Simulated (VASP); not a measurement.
VASP input:

File POSCAR:
```
NaHgF3
1
    4.1270380000     0.0000000000     0.0000000000
    0.0000000000     4.1270380000     0.0000000000
    0.0000000000     0.0000000000     4.1270380000
Na Hg F
1 1 3
Direct
  0.0000000000   0.0000000000   0.0000000000
  0.5000000000   0.5000000000   0.5000000000
  0.0000000000   0.5000000000   0.5000000000
  0.5000000000   0.5000000000   0.0000000000
  0.5000000000   0.0000000000   0.5000000000
```

File KPOINTS:
```
Automatic mesh
0
Gamma
4 4 4
0 0 0
```

**INCAR**
```
SYSTEM = NaHgF3
PREC = Accurate
ENCUT = 520
EDIFF = 1E-6
NELM = 100
ALGO = Normal
LREAL = .FALSE.
LASPH = .TRUE.
ISMEAR = 1
SIGMA = 0.8
GGA = PE
LMAXMIX = 6
LWAVE = .FALSE.
LCHARG = .FALSE.
ISIF = 2
```

POTCAR, in this order: Na_pv Hg F (PBE.64 set). Program: vasp_std.

The run wrote:

File standard output:
```
 POSCAR found type information on POSCAR NaHgF
 POSCAR found :  3 types and       5 ions
 Reading from existing POTCAR
 Reading from existing POTCAR
 LDA part: xc-table for (Slater+PW92), standard interpolation
 POSCAR, INCAR and KPOINTS ok, starting setup
 WAVECAR not read
 entering main loop
       N       E                     dE             d eps       ncg     rms          rms(c)
DAV:   1     0.440328255605E+03    0.44033E+03   -0.22328E+04   488   0.185E+03
DAV:   2     0.170717529395E+02   -0.42326E+03   -0.41056E+03   552   0.498E+02
DAV:   3    -0.155228904647E+02   -0.32595E+02   -0.32474E+02   560   0.147E+02
DAV:   4    -0.160472242056E+02   -0.52433E+00   -0.52414E+00   528   0.197E+01
DAV:   5    -0.160557052160E+02   -0.84810E-02   -0.84807E-02   568   0.235E+00    0.304E+01
DAV:   6    -0.136900415292E+02    0.23657E+01   -0.97325E+00   584   0.300E+01    0.207E+01
DAV:   7    -0.136647251493E+02    0.25316E-01   -0.61831E-01   480   0.928E+00    0.105E+01
DAV:   8    -0.136548592435E+02    0.98659E-02   -0.58012E-02   544   0.364E+00    0.910E-01
DAV:   9    -0.136531789181E+02    0.16803E-02   -0.13622E-02   648   0.132E+00    0.312E-01
DAV:  10    -0.136535217476E+02   -0.34283E-03   -0.16864E-03   520   0.468E-01    0.152E-01
DAV:  11    -0.136535111993E+02    0.10548E-04   -0.91042E-05   624   0.983E-02    0.332E-02
DAV:  12    -0.136535076650E+02    0.35343E-05   -0.35602E-05   552   0.637E-02    0.208E-02
DAV:  13    -0.136535074118E+02    0.25322E-06   -0.44852E-06   464   0.205E-02
   1 F= -.13653507E+02 E0= -.13658468E+02  d E =0.148808E-01
```

**OUTCAR**
```
------------------------ aborting loop because EDIFF is reached ----------------------------------------
  FORCE on cell =-STRESS in cart. coord.  units (eV):
  Direction    XX          YY          ZZ          XY          YZ          ZX
  --------------------------------------------------------------------------------------
  Total       14.6579705     14.6579705     14.6579705     -0.0000000     -0.0000000      0.0000000
  in kB      334.0942664    334.0942664    334.0942664     -0.0000000     -0.0000000      0.0000000
  external PRESSURE =     334.0942664 kB  Pullay stress =       0.0000000 kB
  volume of cell :       70.29
      direct lattice vectors                 reciprocal lattice vectors
     4.127038000  0.000000000  0.000000000     0.242304529  0.000000000  0.000000000
     0.000000000  4.127038000  0.000000000     0.000000000  0.242304529  0.000000000
     0.000000000  0.000000000  4.127038000     0.000000000  0.000000000  0.242304529
 POSITION                                       TOTAL-FORCE (eV/Angst)
 -----------------------------------------------------------------------------------
      0.00000      0.00000      0.00000         0.000000      0.000000      0.000000
      2.06352      2.06352      2.06352         0.000000      0.000000      0.000000
      0.00000      2.06352      2.06352         0.000000      0.000000      0.000000
      2.06352      2.06352      0.00000         0.000000      0.000000      0.000000
      2.06352      0.00000      2.06352         0.000000      0.000000      0.000000
 -----------------------------------------------------------------------------------
    total drift:                                0.000000     -0.000000     -0.000000
  FREE ENERGIE OF THE ION-ELECTRON SYSTEM (eV)
  ---------------------------------------------------
  free  energy   TOTEN  =       -13.6535074118 eV

  energy  without entropy=      -13.6683882289  energy(sigma->0) =      -13.65846768
```
(Selected blocks of OUTCAR.)

Q: The run ends quietly. Is anything wrong with it?

A: The cause: SIGMA is far too large. The run ends without an error. Against the sound run, the energy per atom (σ→0) decreases by 0.001 eV/atom; the pressure falls by 0.09 GPa. Both runs come out metallic and use the same coarse 4×4×4 mesh, whose own error can be as large as these shifts, so they don't show that such a SIGMA is harmless. To mend it, set ISMEAR = 0, set SIGMA = 0.05.

The mended run (PBE GGA, plane waves, VASP's PBE PAW potentials (set 64)) converges, and its OSZICAR ends with
```
   1 F= -.13654757E+02 E0= -.13653763E+02  d E =-.198837E-02
```

The structure was generated: NaHgF3 was put into the cubic-perovskite type (Pm-3m), which need not be its known phase. The cell was not relaxed at this level.
